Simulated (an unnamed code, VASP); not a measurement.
# Cross-check of SnSe2 between VASP and the unnamed code

Aim: how closely do two programs agree when they are given the same cell, functional and k mesh? The cell is generated by rule, not measured, and may not be a known phase. The cell is taken from a series of runs on this material, whose earlier steps may have relaxed, scaled, displaced or heated it; both programs get it as it stands.

Method: plane waves, with VASP 6.6.1 beside it; r2SCAN, in the unnamed code.

The structure was built from a prototype and need not be the compound's stable phase.

### 1. The starting structure

Symmetry: Amm2, No. 38, orthorhombic system. The conventional cell has a = 3.970 Å, b = 9.170 Å, c = 9.170 Å, α = 90.00°, β = 90.00°, γ = 90.00°. Sn has 6 Se at 2.65 to 2.82 Å nearest. Sn has 6 Se at 2.66 to 2.84 Å nearest. Se has 3 Sn at 2.66 to 2.82 Å nearest. Nearest to Se lie 3 Sn at 2.67 to 2.78 Å. Nearest to Se lie 3 Sn at 2.65 to 2.84 Å. Farther neighbours and most contacts between anions are not listed.

Structure file:

```cif
data_structure
_symmetry_space_group_name_H-M 'P 1'
_symmetry_Int_Tables_number 1
_cell_length_a 6.4844
_cell_length_b 6.4844
_cell_length_c 3.9703
_cell_angle_alpha 90.000
_cell_angle_beta 90.000
_cell_angle_gamma 90.000
_cell_volume 166.94
loop_
_atom_site_label
_atom_site_type_symbol
_atom_site_fract_x
_atom_site_fract_y
_atom_site_fract_z
_atom_site_occupancy
Sn1 Sn 0.00173 0.99827 0.00000 1
Sn2 Sn 0.50361 0.49639 0.50000 1
Se3 Se 0.30259 0.31131 0.00000 1
Se4 Se 0.68869 0.69741 0.00000 1
Se5 Se 0.80730 0.19270 0.50000 1
Se6 Se 0.19340 0.80660 0.50000 1
```

### 2. The unnamed code: single point, r2SCAN, pair 1

The unnamed code runs on its default PAW (the set named soft_2) files.

With cell and atoms fixed, the geometry can't cause a difference; cores, projectors, grids and the points listed under the comparison can.

The input, input.yaml:

```yaml
crystal:
  lattice:
    - [6.4844249796, 0.0, 0.0]
    - [0.0, 6.4844249796, 0.0]
    - [0.0, 0.0, 3.9702852424]
  atoms:
    - { symbol: Sn, position: [0.0017283282, -0.0017283282, 0.0] }
    - { symbol: Sn, position: [0.5036092162, 0.4963907838, 0.5] }
    - { symbol: Se, position: [0.3025911677, 0.3113149239, 0.0] }
    - { symbol: Se, position: [0.6886850761, 0.6974088323, 0.0] }
    - { symbol: Se, position: [0.8073031988, 0.1926968012, 0.5] }
    - { symbol: Se, position: [0.1933971072, 0.8066028928, 0.5] }
kpoints:
  mp_grid: { grid: [6, 6, 12] }
hamiltonian:
  xc: r2scan
scf:
  occupations: { method: methfessel_paxton, width: 0.2 }
output:
  forces: true
  stress: true
  eigenvalues: true
```

The run is started by

```bash
$ dft run input.yaml --threads 8 --pin off --max-ram 14336MiB --backend cpu --events-out ev --progress --plain --runs-dir out
```

Numbers of over 12 decimals in the logs are rounded to 6 here.

The log of the run:

```text
Engine: dft, aarch64-unknown-linux-gnu
Pseudopotentials: kind: paw
Pseudopotential: Sn, paw, valence charge 14, recommended cutoff 500 eV (meta_gga), Sn.paw
Pseudopotential: Se, paw, valence charge 16, recommended cutoff 500 eV (meta_gga), Se.paw
Functional definition: r2SCAN
  parameter k0 = 0.174
  parameter k1 = 0.065
  parameter a1 = 4.9479
  exchange = r2scan_x(k0 = k0, k1 = k1, a1 = a1)
  correlation = r2scan_c
Crystal: 6 atoms, lattice volume = 166.942 Å³
Basis set: ecut = 500 eV, 4235 PW (Γ), exchange–correlation on 192×192×120 points (64 copies of the dense FFT grid, shifted against one another)
Bands: 56, of which v1, the nominal top of the filled ones, is band 46 counted from 1 (45 counted from 0)
Symmetry: 4 space group operations
Space group: Amm2 (ITA 38), of the structure as read, at distance tolerance 5.5e-5 Å
k-points: 91 of 432 (time reversal used)
Non-local potential: Sn, projectors of the file, l = 0: 2, l = 1: 2, l = 2: 2, l = 3: 2
Non-local potential: Se, projectors of the file, l = 0: 2, l = 1: 2, l = 2: 3, l = 3: 1
PAW form: soft (Blöchl's): semilocal exchange-correlation on the pseudo side does not see the compensation charge
PAW frozen core: Sn, regenerated for the run's functional (the file was generated under x = pbe(κ = 0.804, μ = 0.219515), c = pbe(β = 0.066725))
PAW frozen core: Se, regenerated for the run's functional (the file was generated under x = pbe(κ = 0.804, μ = 0.219515), c = pbe(β = 0.066725))
PAW one-centre angular grid: Sn, 590 points (default); XC on 249 of its mesh's 2787 points in the sphere
PAW one-centre angular grid: Se, 590 points (default); XC on 160 Gauss nodes
Initial density: superposition of atomic densities (neutral atoms: chi_scale 0, normalization atom), corrected by the library's trained network
Initial wavefunctions: pseudopotential atomic-orbital guess
Functional: x = r2scan, c = r2scan; τ floored in thin density (d = 2e-4 eV/Å³)
SCF iter   1: F=—  HF=-33991.080244 eV  |F-HF|=—  |Δ(HF+E_count)|=         —  Δρ=6.94e-3  dr2=1.06e-1  dr2_τ=1.58e-2  ethr=1.77e-3  ⟨swp⟩=7.1  Hψ=19857  notcnv=0
preconditioner: auto → Kerker (q_TF=auto, 2.470 Å⁻¹)  [metal: Δε(μ)=0.073 eV  Ē_g=10.493 eV  σ=0.200 eV  W_gap=0.30  n_scr=38 (ndim 8)  ℏωp=16.3 eV  f_vac=0.108  D(μ)=0.72/eV (n_scr^D=0)]
SCF iter   2: F=—  HF=-33991.096342 eV  |F-HF|=—  |Δ(HF+E_count)|=   1.61e-2  S|Δr|=    0.00e0  Δρ=4.09e-3  dr2=4.35e-2  dr2_τ=2.52e-4  ethr=1.15e-4  ⟨swp⟩=3.0  Hψ=10385  notcnv=0  defer=33
SCF iter   3: F=—  HF=-33991.089263 eV  |F-HF|=—  |Δ(HF+E_count)|=   7.08e-3  S|Δr|=    0.00e0  Δρ=1.26e-3  dr2=6.13e-3  dr2_τ=3.48e-5  ethr=4.73e-5  ⟨swp⟩=2.2  Hψ=5653  notcnv=0  defer=33
SCF iter   4: F=—  HF=-33991.087926 eV  |F-HF|=—  |Δ(HF+E_count)|=   1.34e-3  S|Δr|=    0.00e0  Δρ=5.16e-4  dr2=1.03e-3  dr2_τ=6.77e-6  ethr=6.66e-6  ⟨swp⟩=3.0  Hψ=9249  notcnv=0  defer=33
SCF iter   5: F=—  HF=-33991.087859 eV  |F-HF|=—  |Δ(HF+E_count)|=   6.67e-5  S|Δr|=    0.00e0  Δρ=2.08e-4  dr2=2.45e-4  dr2_τ=1.34e-6  ethr=1.12e-6  ⟨swp⟩=2.0  Hψ=5865  notcnv=0  defer=33
SCF iter   6: F=—  HF=-33991.087868 eV  |F-HF|=—  |Δ(HF+E_count)|=   8.63e-6  S|Δr|=    0.00e0  Δρ=1.23e-4  dr2=3.69e-5  dr2_τ=5.80e-7  ethr=2.66e-7  ⟨swp⟩=2.0  Hψ=7164  notcnv=0  defer=33
SCF iter   7: F=—  HF=-33991.087899 eV  |F-HF|=—  |Δ(HF+E_count)|=   3.16e-5  S|Δr|=    0.00e0  Δρ=5.09e-5  dr2=5.45e-6  dr2_τ=7.15e-8  ethr=4.01e-8  ⟨swp⟩=2.0  Hψ=7146  notcnv=0  defer=46
SCF iter   8: F=—  HF=-33991.087902 eV  |F-HF|=—  |Δ(HF+E_count)|=   3.07e-6  S|Δr|=    0.00e0  Δρ=1.05e-5  dr2=2.70e-7  dr2_τ=7.54e-9  ethr=5.93e-9  ⟨swp⟩=2.0  Hψ=8438  notcnv=0  defer=46
SCF iter   9: F=-33991.087902 eV  HF=-33991.087902 eV  |F-HF|=5.31e-8  |Δ(HF+E_count)|=   6.42e-8  S|Δr|=    0.00e0  Δρ=5.69e-6  dr2=8.51e-8  dr2_τ=3.07e-9  ethr=1.09e-10  ⟨swp⟩=10.9  Hψ=23948  notcnv=0
SCF 1 converged in 9 iterations: F = -33991.087902 eV  dr2 = 8.51e-8
  greatest PAW one-centre occupation: 1.000 electrons in one spin orbital (limit 2), on the Se atom at site 4 (counted from 0), in its partial waves of l = 2
SCF converged after 9 iterations
Stability not checked: this state was not tested for a lower state beside it, because cold or Methfessel-Paxton smearing, or corrected tetrahedra, fill the levels in a way that the test cannot read (fill_not_monotonic; see scf.lower_state_search)
Free energy (F): -33991.087902 eV
Harris-Foulkes:  -33991.087902 eV  (|F-HF|=5.31e-8)
Internal energy: -33991.090647 eV  (E = F + TS)
E sigma→0 (E₀):  -33991.088589 eV
Entropy (-TS):   0.002745 eV (0.458 meV/atom)
Fermi energy:    7.197866 eV
--- Per-component energies (eV) ---
  E_band       = -1893.366268
  E_kinetic    = 847.174679
  E_local      = -12456.829818  (includes V_loc(G=0)·N_el)
  E_nonlocal   = -2444.741070
  E_hartree    = 6334.289586
  E_xc         = -1138.436815
  E_vxc        = -626.361228  (∫ρ·V_xc dr)
  E_paw        = -16028.017879  (= ΣΔE_a)
  E_vpaw       = 85.401874  (= ΣTr[D̂ρ^β])
  E_aug_tail   = -0.000841  (compensation charges beyond the density's cutoff)
  E_vtau       = 33.420600  (kinetic-family band-sum trace: ∫τ·v_τ [+ j·A + Jᵃ·Aᵃ] dr)
  E_ewald      = -9098.940049
  E_core_change = -5.588441  (= ΣΔE_core)
  E_smearing   = 0.002745  (= −TS)
  E_closure    = 0.000000  (closes the sum)
  Σ components = -33991.087902   (vs F -33991.087902, Δ=0.00e0)
--- Forces (eV/Å), atoms counted from 1 ---
  atom   1  Sn     0.01611155    -0.01611155     0.00000000
  atom   2  Sn     0.03313901    -0.03313901     0.00000000
  atom   3  Se    -0.02480085     0.02914076     0.00000000
  atom   4  Se    -0.02914076     0.02480085     0.00000000
  atom   5  Se     0.00449382    -0.00449382     0.00000000
  atom   6  Se     0.00020720    -0.00020720     0.00000000
  max |Σ_I F_I| component: 9.97e-6 eV/Å
--- Stress (GPa, compression-positive) ---
       -0.006539      -0.045108       0.000000
       -0.045108      -0.006539       0.000000
        0.000000       0.000000      -0.019097
  P = ⅓ Tr σ = -0.0107 GPa (-0.107 kbar)
--- Band table (eV; the first three rows and the last of 91) ---
  k-point 0: bands = [... 42 lower, 6.0959, 6.0990, 6.7405, 6.7419, 7.4656, 8.7836, 10.0571, 10.0576, ... 6 higher]
  k-point 1: bands = [... 42 lower, 5.6950, 6.6858, 6.7919, 6.7919, 7.4117, 9.0816, 10.4220, 10.4236, ... 6 higher]
  k-point 2: bands = [... 42 lower, 4.9384, 6.7455, 6.7463, 7.2482, 7.3960, 9.6724, 10.9809, 11.1696, ... 6 higher]
  k-point 90: bands = [... 42 lower, 6.1334, 6.1361, 6.4191, 6.4192, 7.6811, 7.6829, 11.9182, 11.9300, ... 6 higher]
```

Elapsed: 17 s, on 8 threads of Arm Neoverse V2, shared host; peak memory 1.4 GiB.

The column dr2 measures how far the density is from self-consistency, as an energy; F and HF (Harris–Foulkes) agree once it is small.

The run ends at a pressure of -0.01 GPa, with forces up to 0.047 eV/Å.

### 3. VASP: single point, r2SCAN, pair 1

The same cell, functional, mesh and smearing now go to VASP, with its own data sets.

Lines of VASP's logs that name or quote its potential files are left out.

The input, INCAR:

```
SYSTEM = SnSe2
PREC = Accurate
ENCUT = 550
EDIFF = 1E-06
NELM = 120
ISMEAR = 1
SIGMA = 0.2
LREAL = .FALSE.
ALGO = Normal
METAGGA = R2SCAN
LASPH = .TRUE.
NBANDS = 32
LORBIT = 11
LWAVE = .FALSE.
LCHARG = .FALSE.
ISIF = 2
GGA_COMPAT = .FALSE.
LMIXTAU = .TRUE.
KPAR = 2
```

The input, POSCAR:

```
SnSe2
1.0
    6.4844249796      0.0000000000      0.0000000000
    0.0000000000      6.4844249796      0.0000000000
    0.0000000000      0.0000000000      3.9702852424
Sn Se
2 4
Direct
    0.0017283282      0.9982716718      0.0000000000
    0.5036092162      0.4963907838      0.5000000000
    0.3025911677      0.3113149239      0.0000000000
    0.6886850761      0.6974088323      0.0000000000
    0.8073031988      0.1926968012      0.5000000000
    0.1933971072      0.8066028928      0.5000000000
```

The input, KPOINTS:

```
Automatic mesh
0
Gamma
6 6 12
0 0 0
```

Potentials, in the order of the species: Sn_d and Se (PBE family, release 64).

The run is started by

```bash
$ mpirun -np 2 vasp_std
```

The log of the run:

```text
[banner, memory and clock lines left out]
running    2 mpi-ranks, on    1 nodes
 distrk:  each k-point on    1 cores,    2 groups
 distr:  one band on    1 cores,    1 groups

 POSCAR found type information on POSCAR SnSe
 POSCAR found :  2 types and       6 ions
|                                                                             |
|               ----> ADVICE to this user running VASP <----                  |
|                                                                             |
|     You enforced a specific xc type in the INCAR file but a different       |
|     [... a line on the potential file left out ...]
|     I HOPE YOU KNOW WHAT YOU ARE DOING!                                     |
|                                                                             |

 LDA part: xc-table for (None), standard interpolation
 POSCAR, INCAR and KPOINTS ok, starting setup
 FFT: planning ... GRIDC
 FFT: planning ... GRID_SOFT
 FFT: planning ... GRID
 WAVECAR not read
 entering main loop
       N       E                     dE             d eps       ncg     rms          rms(c)
DAV:   1     0.434774404658E+03    0.43477E+03   -0.24826E+04  5960   0.194E+03
DAV:   2    -0.365727097415E+02   -0.47135E+03   -0.45895E+03  5952   0.515E+02
DAV:   3    -0.113265690483E+03   -0.76693E+02   -0.75126E+02  7040   0.179E+02
DAV:   4    -0.117268427757E+03   -0.40027E+01   -0.39770E+01  6888   0.440E+01
DAV:   5    -0.117387487343E+03   -0.11906E+00   -0.11900E+00  8680   0.785E+00    0.787E+00
DAV:   6    -0.112116152156E+03    0.52713E+01   -0.36346E+00  8160   0.234E+01    0.528E+00
DAV:   7    -0.106157770732E+03    0.59584E+01   -0.17885E+00  6896   0.710E+00    0.177E+00
DAV:   8    -0.107870228666E+03   -0.17125E+01   -0.14187E+00  6536   0.735E+00    0.107E+00
DAV:   9    -0.107861089917E+03    0.91387E-02   -0.23920E-01  6392   0.305E+00    0.652E-01
DAV:  10    -0.107902738040E+03   -0.41648E-01   -0.34461E-02  7016   0.147E+00    0.341E-01
DAV:  11    -0.108005098620E+03   -0.10236E+00   -0.16350E-01  6056   0.279E+00    0.197E-01
DAV:  12    -0.108010348685E+03   -0.52501E-02   -0.98319E-03  7144   0.581E-01    0.215E-01
DAV:  13    -0.108014057965E+03   -0.37093E-02   -0.57781E-04  6712   0.179E-01    0.158E-01
DAV:  14    -0.108018918361E+03   -0.48604E-02   -0.18708E-03  6408   0.355E-01    0.115E-01
DAV:  15    -0.108022601320E+03   -0.36830E-02   -0.71677E-03  6232   0.691E-01    0.205E-01
DAV:  16    -0.108022177307E+03    0.42401E-03   -0.49742E-04  7088   0.185E-01    0.148E-01
DAV:  17    -0.108022478967E+03   -0.30166E-03   -0.53833E-04  6800   0.178E-01    0.298E-02
DAV:  18    -0.108022625615E+03   -0.14665E-03   -0.13407E-04  6992   0.775E-02    0.782E-03
DAV:  19    -0.108022636153E+03   -0.10539E-04   -0.21624E-05  6800   0.372E-02    0.260E-02
DAV:  20    -0.108022636666E+03   -0.51216E-06   -0.11363E-05  6344   0.287E-02    0.498E-03
DAV:  21    -0.108022636951E+03   -0.28540E-06   -0.23829E-06  5352   0.119E-02
   1 F= -.10802264E+03 E0= -.10802356E+03  d E =0.276280E-02
```

Parts of OUTCAR (step 3):

```text
ion  position               nearest neighbor table
   1  0.002  0.998  0.000-   6 2.65   6 2.65   5 2.67   5 2.67   3 2.82   4 2.82
   2  0.504  0.496  0.500-   3 2.66   4 2.66   3 2.66   4 2.66   5 2.78   6 2.84
   3  0.303  0.311  0.000-   2 2.66   2 2.66   1 2.82
   4  0.689  0.697  0.000-   2 2.66   2 2.66   1 2.82
   5  0.807  0.193  0.500-   1 2.67   1 2.67   2 2.78
   6  0.193  0.807  0.500-   1 2.65   1 2.65   2 2.84

  LATTYP: Found a simple tetragonal cell.
 ALAT       =     6.4844249796
 C/A-ratio  =     0.6122802338

 Subroutine GETGRP returns: Found  4 space group operations
 (whereof  4 operations were pure point group operations)

The static configuration has the point symmetry C_2v.

 Found     91 irreducible k-points:

   k-points           NKPTS =     91   k-points in BZ     NKDIM =     91   number of bands    NBANDS=     32

   dimension x,y,z NGX =    50 NGY =   50 NGZ =   30
   dimension x,y,z NGXF=   100 NGYF=  100 NGZF=   60

   ENCUT  =  550.0 eV  40.42 Ry    6.36 a.u.  12.40 12.40  7.59*2*pi/ulx,y,z

   NELECT =      52.0000    total number of electrons

 k-points in reciprocal lattice and weights: Automatic mesh
   0.00000000  0.00000000  0.00000000       0.002
   0.16666667  0.00000000  0.00000000       0.009
   0.33333333  0.00000000  0.00000000       0.009
   0.50000000  0.00000000  0.00000000       0.005
   0.16666667  0.16666667  0.00000000       0.005
  -0.16666667  0.16666667  0.00000000       0.005
   0.33333333  0.16666667  0.00000000       0.009
  -0.16666667  0.33333333  0.00000000       0.009
   0.50000000  0.16666667  0.00000000       0.009
[...]
0.50000000  0.33333333  0.50000000       0.009
   0.50000000  0.50000000  0.50000000       0.002

 average (electrostatic) potential at core
       1-109.4802       2-109.4797       3 -58.6268       4 -58.6268       5 -58.6394
       6 -58.6148

 E-fermi :   3.5478

 k-point     1 :       0.0000    0.0000    0.0000
  band No.  band energies     occupation
    ...
     22       2.3434      2.00000
     23       2.4426      2.00000
     24       2.4457      2.00000
     25       3.0898      2.00562
     26       3.0912      2.00577
     27       3.8168     -0.06717
     28       5.1315     -0.00000
     29       6.4072     -0.00000
     30       6.4078     -0.00000
     31       7.4158     -0.00000
    ...

 k-point     2 :       0.1667    0.0000    0.0000
  band No.  band energies     occupation
    ...
     22       1.9643      2.00000
     23       2.4628      2.00000
     24       2.5036      2.00000
     25       3.0800      2.00461
     26       3.2263      2.04542
     27       3.6689      0.15509
     28       5.0840     -0.00000
     29       6.4549     -0.00000
     30       6.5926     -0.00000
     31       7.5472     -0.00000
    ...

 k-point     3 :       0.3333    0.0000    0.0000
  band No.  band energies     occupation
    ...
     22       1.5043      2.00000
     23       2.5122      2.00000
     24       2.5700      2.00000
     25       2.9712      2.00035
     26       3.0662      2.00346
     27       3.7972     -0.07077
     28       4.8155     -0.00000
     29       6.6660     -0.00000
     30       6.9790     -0.00000
     31       7.9263      0.00000
    ...

  Total       -0.0073179     -0.0073179      0.0200065     -0.0469794      0.0000000      0.0000000
  in kB       -0.0702319     -0.0702319      0.1920067     -0.4508719      0.0000000      0.0000000
  external PRESSURE =       0.0171810 kB  Pullay stress =       0.0000000 kB

  energy-cutoff  :      550.00
  volume of cell :      166.94
      direct lattice vectors                 reciprocal lattice vectors
     6.484424980  0.000000000  0.000000000     0.154215679  0.000000000  0.000000000
     0.000000000  6.484424980  0.000000000     0.000000000  0.154215679  0.000000000
     0.000000000  0.000000000  3.970285242     0.000000000  0.000000000  0.251871072

 POSITION                                       TOTAL-FORCE (eV/Angst)
 -----------------------------------------------------------------------------------
      0.01121      6.47322      0.00000         0.017381     -0.017381      0.000000
      3.26562      3.21881      1.98514         0.033574     -0.033574      0.000000
      1.96213      2.01870      0.00000        -0.028563      0.026568      0.000000
      4.46573      4.52230      0.00000        -0.026568      0.028563      0.000000
      5.23490      1.24953      1.98514         0.001118     -0.001118      0.000000
      1.25407      5.23036      1.98514         0.003058     -0.003058      0.000000
 -----------------------------------------------------------------------------------
    total drift:                                0.003454     -0.003454     -0.000000

  FREE ENERGIE OF THE ION-ELECTRON SYSTEM (eV)
  ---------------------------------------------------
  free  energy   TOTEN  =      -108.0226369510 eV

  energy  without entropy=     -108.0253997543  energy(sigma->0) =     -108.02355789

 total charge
# of ion       s       p       d       tot
------------------------------------------
    1        1.051   0.987  10.091  12.130
    2        1.051   0.987  10.091  12.130
    3        1.471   2.373   0.023   3.867
    4        1.471   2.373   0.023   3.867
    5        1.470   2.376   0.023   3.869
    6        1.471   2.372   0.023   3.867
--------------------------------------------------
tot          7.985  11.470  20.275  39.730

[... 3 further parts left out ...]
```

The run ends at a pressure of 0.00 GPa, with forces up to 0.047 eV/Å.

### 4. Comparison

Known differences besides the potentials themselves: VASP keeps PBE cores, the unnamed code makes them for the functional; the data sets hold 92 valence electrons in the unnamed code (on its default PAW (the set named soft_2) files) and 52 in VASP; the cutoff is 500 eV in the unnamed code and 550 eV in VASP. Total energies have different zeros and are not compared.

Compared:

```csv
quantity,unnamed code,VASP,difference
pressure (GPa),-0.01,0.00,-0.01
```

The largest component of a force difference here is 4 meV/Å.

[end of part 1 of 2]

[Lines on the potential files, build, host, timing and source positions are cut from VASP's logs without a mark.]

[Logs are printed without paths, hosts, clocks, repeated set-up lines and the standing remarks that a program may print on its own settings, such as how far it seeks lower states.]

[Hosts, paths, dates, database ids (printed as entryN), source tags and the programs' standing remarks are cut or masked in the printed files.]

[VASP runs that did not converge can be left out without a line of their own.]
